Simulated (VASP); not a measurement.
These are PBE GGA, VASP's PBE PAW potentials (set 64) (plane waves; VASP 6.6.1) values and carry that method's errors.

VASP input:

**INCAR**
```
SYSTEM = Ge(100) bare
PREC = Normal
ENCUT = 450
EDIFF = 1E-5
NELM = 100
ALGO = Normal
LREAL = Auto
LASPH = .TRUE.
ISMEAR = 0
SIGMA = 0.05
GGA = PE
LMAXMIX = 4
LWAVE = .TRUE.
LCHARG = .FALSE.
NELMIN = 4
LDIPOL = .TRUE.
IDIPOL = 3
DIPOL = 0.5 0.5 0.5
SYMPREC = 1E-4
IBRION = 2
ISIF = 2
NSW = 120
EDIFFG = -0.03
```

File KPOINTS:
```
Automatic mesh
0
Gamma
4 4 1
```

### POSCAR
```
Ge(100) bare
1
    8.1458700000     0.0000000000     0.0000000000
    0.0000000000     8.1458700000     0.0000000000
    0.0000000000     0.0000000000    26.3500000000
Ge H
32 8
Direct
  0.0000000000   0.0004005736   0.3217066490
  0.2500000000   0.0000000000   0.3748133227
  0.2506943487   0.2488234282   0.4297510705
  0.0000000000   0.2474798245   0.4845152066
  0.0000000000   0.9979749304   0.5420711282
  0.2500000000   0.0000000000   0.5987171809
  0.2331298299   0.2549437794   0.6528182838
  0.0000000000   0.3306729070   0.7152250367
  0.0000000000   0.5002621102   0.3218851845
  0.2500000000   0.5000000000   0.3752991316
  0.2493056513   0.7511765718   0.4297510705
  0.0000000000   0.7485341532   0.4850797535
  0.0000000000   0.4967480309   0.5389487283
  0.2500000000   0.5000000000   0.5940365542
  0.2668701701   0.7450562206   0.6528182838
  0.0000000000   0.6346326781   0.6830381477
  0.5000000000   0.9995994264   0.3217066490
  0.7500000000   0.0000000000   0.3748133227
  0.7493056513   0.2488234282   0.4297510705
  0.5000000000   0.2514658468   0.4850797535
  0.5000000000   0.0020250696   0.5420711282
  0.7500000000   0.0000000000   0.5987171809
  0.7668701701   0.2549437794   0.6528182838
  0.5000000000   0.3653673219   0.6830381477
  0.5000000000   0.4997378898   0.3218851845
  0.7500000000   0.5000000000   0.3752991316
  0.7506943487   0.7511765718   0.4297510705
  0.5000000000   0.7525201755   0.4845152066
  0.5000000000   0.5032519691   0.5389487283
  0.7500000000   0.5000000000   0.5940365542
  0.7331298299   0.7450562206   0.6528182838
  0.5000000000   0.6693270930   0.7152250367
  0.0000000000   0.1511192208   0.2852680527
  0.0000000000   0.8490904224   0.2853642489
  0.0000000000   0.6510905148   0.2853807473
  0.0000000000   0.3491698742   0.2854482185
  0.5000000000   0.1509095776   0.2853642489
  0.5000000000   0.8488807792   0.2852680527
  0.5000000000   0.6508301258   0.2854482185
  0.5000000000   0.3489094852   0.2853807473
```

POTCAR, in this order: Ge H (PBE.64 set). Program: vasp_std.

Output

### OSZICAR
```
...
       N       E                     dE             d eps       ncg     rms          rms(c)
DAV:   1    -0.164892715524E+03    0.18998E-02   -0.18171E-01  1615   0.112E+00    0.113E-01
DAV:   2    -0.164893615225E+03   -0.89970E-03   -0.10048E-02  1932   0.233E-01    0.592E-02
DAV:   3    -0.164893615094E+03    0.13118E-06   -0.28454E-04  2139   0.426E-02    0.376E-02
DAV:   4    -0.164893614938E+03    0.15574E-06   -0.67175E-05  1908   0.226E-02
  11 F= -.16489361E+03 E0= -.16489158E+03  d E =-.748790E-02
       N       E                     dE             d eps       ncg     rms          rms(c)
DAV:   1    -0.164894388835E+03   -0.77374E-03   -0.90256E-02  1606   0.789E-01    0.782E-02
DAV:   2    -0.164894828942E+03   -0.44011E-03   -0.49636E-03  1932   0.164E-01    0.410E-02
DAV:   3    -0.164894822444E+03    0.64985E-05   -0.12835E-04  2132   0.275E-02    0.261E-02
DAV:   4    -0.164894816809E+03    0.56341E-05   -0.30413E-05  1460   0.154E-02
  12 F= -.16489482E+03 E0= -.16489289E+03  d E =-.868977E-02
       N       E                     dE             d eps       ncg     rms          rms(c)
DAV:   1    -0.164898684542E+03   -0.38621E-02   -0.13241E-01  1604   0.963E-01    0.939E-02
DAV:   2    -0.164899205904E+03   -0.52136E-03   -0.61475E-03  2028   0.178E-01    0.461E-02
DAV:   3    -0.164899198789E+03    0.71142E-05   -0.14339E-04  2108   0.293E-02    0.281E-02
DAV:   4    -0.164899198241E+03    0.54813E-06   -0.32854E-05  1668   0.217E-02
  13 F= -.16489920E+03 E0= -.16489731E+03  d E =-.438143E-02
       N       E                     dE             d eps       ncg     rms          rms(c)
DAV:   1    -0.164900457487E+03   -0.12587E-02   -0.33112E-01  1602   0.152E+00    0.149E-01
DAV:   2    -0.164901765528E+03   -0.13080E-02   -0.15423E-02  2028   0.282E-01    0.734E-02
DAV:   3    -0.164901750584E+03    0.14944E-04   -0.37169E-04  2076   0.485E-02    0.447E-02
DAV:   4    -0.164901752270E+03   -0.16862E-05   -0.92263E-05  2044   0.394E-02
  14 F= -.16490175E+03 E0= -.16489991E+03  d E =-.693546E-02
       N       E                     dE             d eps       ncg     rms          rms(c)
DAV:   1    -0.164903931194E+03   -0.21806E-02   -0.10506E-01  1604   0.897E-01    0.951E-02
DAV:   2    -0.164904429947E+03   -0.49875E-03   -0.59843E-03  1996   0.184E-01    0.480E-02
DAV:   3    -0.164904426425E+03    0.35219E-05   -0.19189E-04  2052   0.389E-02    0.301E-02
DAV:   4    -0.164904429312E+03   -0.28866E-05   -0.53392E-05  2012   0.299E-02
  15 F= -.16490443E+03 E0= -.16490274E+03  d E =-.267704E-02
       N       E                     dE             d eps       ncg     rms          rms(c)
DAV:   1    -0.164904525109E+03   -0.98684E-04   -0.11453E-02  1646   0.299E-01    0.325E-02
DAV:   2    -0.164904582890E+03   -0.57781E-04   -0.68240E-04  2004   0.628E-02    0.167E-02
DAV:   3    -0.164904584112E+03   -0.12223E-05   -0.27327E-05  1548   0.155E-02    0.103E-02
DAV:   4    -0.164904585671E+03   -0.15586E-05   -0.48474E-06  1148   0.106E-02
  16 F= -.16490459E+03 E0= -.16490293E+03  d E =-.283340E-02
       N       E                     dE             d eps       ncg     rms          rms(c)
DAV:   1    -0.164906334048E+03   -0.17499E-02   -0.41962E-02  1618   0.565E-01    0.601E-02
DAV:   2    -0.164906537048E+03   -0.20300E-03   -0.24868E-03  1980   0.114E-01    0.273E-02
DAV:   3    -0.164906537521E+03   -0.47294E-06   -0.87523E-05  2036   0.270E-02    0.172E-02
DAV:   4    -0.164906539008E+03   -0.14869E-05   -0.18580E-05  1412   0.183E-02
  17 F= -.16490654E+03 E0= -.16490499E+03  d E =-.195334E-02
       N       E                     dE             d eps       ncg     rms          rms(c)
DAV:   1    -0.164907064765E+03   -0.52724E-03   -0.34118E-02  1618   0.511E-01    0.546E-02
DAV:   2    -0.164907229716E+03   -0.16495E-03   -0.20290E-03  1980   0.103E-01    0.249E-02
DAV:   3    -0.164907231161E+03   -0.14448E-05   -0.77956E-05  2028   0.257E-02    0.157E-02
DAV:   4    -0.164907232563E+03   -0.14013E-05   -0.14245E-05  1364   0.166E-02
  18 F= -.16490723E+03 E0= -.16490577E+03  d E =-.264689E-02
       N       E                     dE             d eps       ncg     rms          rms(c)
DAV:   1    -0.164907222398E+03    0.87629E-05   -0.67575E-03  1622   0.228E-01    0.246E-02
DAV:   2    -0.164907256293E+03   -0.33895E-04   -0.40994E-04  1988   0.470E-02    0.115E-02
DAV:   3    -0.164907257093E+03   -0.79996E-06   -0.18096E-05  1324   0.130E-02    0.711E-03
DAV:   4    -0.164907257939E+03   -0.84519E-06   -0.31364E-06  1050   0.790E-03
  19 F= -.16490726E+03 E0= -.16490582E+03  d E =-.267227E-02
       N       E                     dE             d eps       ncg     rms          rms(c)
DAV:   1    -0.164907276727E+03   -0.19633E-04   -0.13719E-03  1632   0.101E-01    0.109E-02
DAV:   2    -0.164907282913E+03   -0.61866E-05   -0.80021E-05  1972   0.205E-02    0.490E-03
DAV:   3    -0.164907282731E+03    0.18229E-06   -0.19020E-06   891   0.401E-03    0.294E-03
DAV:   4    -0.164907282752E+03   -0.21330E-07   -0.11159E-06   843   0.347E-03
  20 F= -.16490728E+03 E0= -.16490582E+03  d E =-.269708E-02
       N       E                     dE             d eps       ncg     rms          rms(c)
DAV:   1    -0.164908021853E+03   -0.73912E-03   -0.83122E-03  1647   0.251E-01    0.296E-02
DAV:   2    -0.164908075109E+03   -0.53256E-04   -0.59733E-04  1972   0.590E-02    0.149E-02
DAV:   3    -0.164908073987E+03    0.11216E-05   -0.15054E-05  1220   0.116E-02    0.941E-03
DAV:   4    -0.164908073700E+03    0.28706E-06   -0.56467E-06  1036   0.875E-03
  21 F= -.16490807E+03 E0= -.16490664E+03  d E =-.790948E-03
       N       E                     dE             d eps       ncg     rms          rms(c)
DAV:   1    -0.164908397328E+03   -0.32334E-03   -0.18988E-02  1644   0.381E-01    0.450E-02
DAV:   2    -0.164908520923E+03   -0.12359E-03   -0.13870E-03  1972   0.904E-02    0.227E-02
DAV:   3    -0.164908519667E+03    0.12559E-05   -0.42698E-05  1724   0.190E-02    0.143E-02
DAV:   4    -0.164908518836E+03    0.83100E-06   -0.91956E-06  1204   0.125E-02
  22 F= -.16490852E+03 E0= -.16490712E+03  d E =-.123608E-02
       N       E                     dE             d eps       ncg     rms          rms(c)
DAV:   1    -0.164908969449E+03   -0.44978E-03   -0.10942E-02  1658   0.292E-01    0.314E-02
DAV:   2    -0.164909032625E+03   -0.63176E-04   -0.77218E-04  1980   0.660E-02    0.150E-02
DAV:   3    -0.164909033186E+03   -0.56083E-06   -0.34452E-05  1524   0.170E-02    0.943E-03
DAV:   4    -0.164909033169E+03    0.16707E-07   -0.58420E-06  1028   0.830E-03
  23 F= -.16490903E+03 E0= -.16490766E+03  d E =-.514334E-03
       N       E                     dE             d eps       ncg     rms          rms(c)
DAV:   1    -0.164909069416E+03   -0.36230E-04   -0.21902E-03  1671   0.131E-01    0.142E-02
DAV:   2    -0.164909081913E+03   -0.12497E-04   -0.15609E-04  1980   0.300E-02    0.692E-03
DAV:   3    -0.164909082206E+03   -0.29312E-06   -0.83425E-06  1076   0.873E-03    0.433E-03
DAV:   4    -0.164909082279E+03   -0.72335E-07   -0.13793E-06   966   0.429E-03
  24 F= -.16490908E+03 E0= -.16490773E+03  d E =-.563443E-03
       N       E                     dE             d eps       ncg     rms          rms(c)
DAV:   1    -0.164909373123E+03   -0.29092E-03   -0.62596E-03  1636   0.218E-01    0.242E-02
DAV:   2    -0.164909412208E+03   -0.39085E-04   -0.48339E-04  1972   0.521E-02    0.124E-02
DAV:   3    -0.164909411243E+03    0.96460E-06   -0.13409E-05  1196   0.102E-02    0.797E-03
DAV:   4    -0.164909410316E+03    0.92754E-06   -0.52341E-06   978   0.653E-03
  25 F= -.16490941E+03 E0= -.16490808E+03  d E =-.328037E-03
```

File OUTCAR:
```
------------------------ aborting loop because EDIFF is reached ----------------------------------------
  FORCE on cell =-STRESS in cart. coord.  units (eV):
  Direction    XX          YY          ZZ          XY          YZ          ZX
  --------------------------------------------------------------------------------------
  Total       -0.1129732      6.4955350     -0.3110149      0.0000000      0.0000000      0.0000000
  in kB       -0.1035214      5.9520962     -0.2849943      0.0000000      0.0000000      0.0000000
  external PRESSURE =       1.8545268 kB  Pullay stress =       0.0000000 kB
  volume of cell :     1748.46
      direct lattice vectors                 reciprocal lattice vectors
     8.145870000  0.000000000  0.000000000     0.122761596  0.000000000  0.000000000
     0.000000000  8.145870000  0.000000000     0.000000000  0.122761596  0.000000000
     0.000000000  0.000000000 26.350000000     0.000000000  0.000000000  0.037950664
 POSITION                                       TOTAL-FORCE (eV/Angst)
 -----------------------------------------------------------------------------------
      0.00000      0.00963      8.46373         0.000000      0.002651     -0.020479
      2.03647      8.14587      9.86349        -0.000000      0.000000     -0.014685
      2.03466      2.00033     11.34022         0.003950      0.007844     -0.003001
      0.00000      1.95057     12.78854         0.000000      0.012936     -0.003141
      0.00000      8.10834     14.34163         0.000000     -0.004723     -0.000998
      2.03647      8.14587     15.82963         0.000000      0.000000     -0.012717
      1.89135      2.13143     17.17838        -0.002572     -0.002914      0.009723
      0.00000      2.68622     18.83705         0.000000      0.008689      0.000686
      0.00000      4.07452      8.51209         0.000000     -0.003445      0.019959
      2.03647      4.07294      9.93209         0.000000      0.000000      0.005499
      2.03827      6.14554     11.34022        -0.003950     -0.007844     -0.003001
      0.00000      6.13683     12.78037         0.000000      0.025441      0.005549
      0.00000      4.04215     14.11444         0.000000      0.001400      0.007179
      2.03647      4.07294     15.54557         0.000000      0.000000      0.006216
      2.18159      6.01444     17.17838         0.002572      0.002914      0.009723
      0.00000      5.09882     17.94726         0.000000      0.009999      0.014761
      4.07294      8.13624      8.46373         0.000000     -0.002651     -0.020479
      6.10940      8.14587      9.86349         0.000000      0.000000     -0.014685
      6.11121      2.00033     11.34022        -0.003950      0.007844     -0.003001
      4.07294      2.00904     12.78037         0.000000     -0.025441      0.005549
      4.07294      0.03753     14.34163         0.000000      0.004723     -0.000998
      6.10940      8.14587     15.82963        -0.000000      0.000000     -0.012717
      6.25452      2.13143     17.17838         0.002572     -0.002914      0.009723
      4.07294      3.04705     17.94726         0.000000     -0.009999      0.014761
      4.07294      4.07135      8.51209         0.000000      0.003445      0.019959
      6.10940      4.07294      9.93209         0.000000      0.000000      0.005499
      6.10760      6.14554     11.34022         0.003950     -0.007844     -0.003001
      4.07294      6.19530     12.78854         0.000000     -0.012936     -0.003141
      4.07294      4.10372     14.11444         0.000000     -0.001400      0.007179
      6.10940      4.07294     15.54557         0.000000      0.000000      0.006216
      5.96428      6.01444     17.17838        -0.002572      0.002914      0.009723
      4.07294      5.45965     18.83705         0.000000     -0.008689      0.000686
      0.00000      1.23335      7.51208         0.000000      0.006926     -0.016639
      0.00000      6.92203      7.52240         0.000000      0.002411     -0.012070
      0.00000      5.30481      7.56805         0.000000      0.009159      0.002602
      0.00000      2.84726      7.56440         0.000000     -0.003118      0.004832
      4.07294      1.22384      7.52240         0.000000     -0.002411     -0.012070
      4.07294      6.91252      7.51208         0.000000     -0.006926     -0.016639
      4.07294      5.29861      7.56440         0.000000      0.003118      0.004832
      4.07294      2.84106      7.56805         0.000000     -0.009159      0.002602
 -----------------------------------------------------------------------------------
    total drift:                                0.000000      0.000000     -0.243602
  FREE ENERGIE OF THE ION-ELECTRON SYSTEM (eV)
  ---------------------------------------------------
  free  energy   TOTEN  =      -164.9094103159 eV

  energy  without entropy=     -164.9067549381  energy(sigma->0) =     -164.90808263

 reached required accuracy - stopping structural energy minimisation
```
(Selected blocks of OUTCAR.)

File CONTCAR:
```
Ge(100) bare
   1.00000000000000
     8.1458700000000004    0.0000000000000000    0.0000000000000000
     0.0000000000000000    8.1458700000000004    0.0000000000000000
     0.0000000000000000    0.0000000000000000   26.3500000000000014
  Ge              H
    32     8
Direct
     0.0000000000000000    0.0011818127904365    0.3212043061630023
     0.2500000000000000    1.0000000000000000    0.3743259004029793
     0.2497782491120740    0.2455633106871111    0.4303687764702440
     0.0000000000000000    0.2394547777672741    0.4853336838319751
     0.0000000000000000    0.9953922756856687    0.5442743848097926
     0.2500000000000000    1.0000000000000000    0.6007451594462788
     0.2321849165126677    0.2616583163209311    0.6519309397392217
     0.0000000000000000    0.3297650706392065    0.7148785495580280
     0.0000000000000000    0.5001947152496229    0.3230394143478463
     0.2500000000000000    0.5000000000000000    0.3769293230494331
     0.2502217508879261    0.7544366893128892    0.4303687764702440
     0.0000000000000000    0.7533674652411976    0.4850234296484804
     0.0000000000000000    0.4962213827135995    0.5356522425899121
     0.2500000000000000    0.5000000000000000    0.5899646459511103
     0.2678150834873323    0.7383416836790695    0.6519309397392217
     0.0000000000000000    0.6259387104430317    0.6811104732460757
     0.5000000000000000    0.9988181872095634    0.3212043061630023
     0.7500000000000000    1.0000000000000000    0.3743259004029793
     0.7502217508879264    0.2455633106871111    0.4303687764702440
     0.5000000000000000    0.2466325347588025    0.4850234296484804
     0.5000000000000000    0.0046077243143315    0.5442743848097926
     0.7500000000000000    1.0000000000000000    0.6007451594462788
     0.7678150834873320    0.2616583163209311    0.6519309397392217
     0.5000000000000000    0.3740612895569684    0.6811104732460757
     0.5000000000000000    0.4998052847503769    0.3230394143478463
     0.7500000000000000    0.5000000000000000    0.3769293230494331
     0.7497782491120736    0.7544366893128892    0.4303687764702440
     0.5000000000000000    0.7605452222327256    0.4853336838319751
     0.5000000000000000    0.5037786172864006    0.5356522425899121
     0.7500000000000000    0.5000000000000000    0.5899646459511103
     0.7321849165126680    0.7383416836790695    0.6519309397392217
     0.5000000000000000    0.6702349293607934    0.7148785495580280
     0.0000000000000000    0.1514082867795986    0.2850883044113919
     0.0000000000000000    0.8497594473843720    0.2854801755607753
     0.0000000000000000    0.6512263724040613    0.2872123973832186
     0.0000000000000000    0.3495342474201779    0.2870741770807788
     0.5000000000000000    0.1502405526156280    0.2854801755607753
     0.5000000000000000    0.8485917132204015    0.2850883044113919
     0.5000000000000000    0.6504657525798221    0.2870741770807788
     0.5000000000000000    0.3487736275959386    0.2872123973832186
```

The cell is a thin slab with vacuum, built from Ge (diamond).
